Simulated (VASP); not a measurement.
Here is the system:

```yaml
crystal:
  lattice:
    - [3.20196, -3.20810, 0.00000]
    - [3.20196, 3.20810, 0.00000]
    - [0.00000, 0.00000, 4.52439]
  atoms:
    - { symbol: K, position: [0.00000, 0.00000, 0.50000] }
    - { symbol: Hg, position: [0.50000, 0.50000, 0.00000] }
    - { symbol: F, position: [0.00000, 0.50000, 0.00000] }
    - { symbol: F, position: [0.50000, 0.00000, 0.00000] }
    - { symbol: F, position: [0.50000, 0.50000, 0.50000] }
```

Method: r2SCAN meta-GGA, VASP's PBE PAW potentials (set 64) (plane waves; VASP 6.6.1). Settings: 520 eV cut-off, 6×6×6 Γ-centred mesh, tetrahedra with Blöchl corrections, potentials K_sv Hg F.

Unless said otherwise, spin-orbit coupling is left out, though it shifts the bands of the heavy elements here.

**Question.** Tabulate the total density of states (states/eV per cell) against energy (eV; zero at the valence-band maximum or, without a gap, the Fermi level).

**Answer.** 
(E (eV), DOS (states/eV)): (-9.95, 0.00); (-9.35, 0.00); (-8.75, 0.00); (-8.15, 0.00); (-7.55, 0.00); (-6.95, 0.00); (-6.35, 4.78); (-5.75, 1.98); (-5.15, 10.7); (-4.55, 2.39); (-3.95, 0.93); (-3.35, 1.43); (-2.75, 13.8); (-2.15, 2.84); (-1.55, 1.25); (-0.95, 1.20); (-0.35, 1.46); (0.25, 0.00); (0.85, 0.00); (1.45, 0.06); (2.05, 0.20); (2.65, 0.33); (3.25, 0.65); (3.85, 0.86); (4.45, 0.80)
Within 2 eV below the valence-band maximum the largest weight inside VASP's projection spheres is F p, then Hg d.

The structure comes from a computed database's KHgF3 entry (Cmmm); how it stands against other phases isn't given here. The cell was not relaxed at this level.
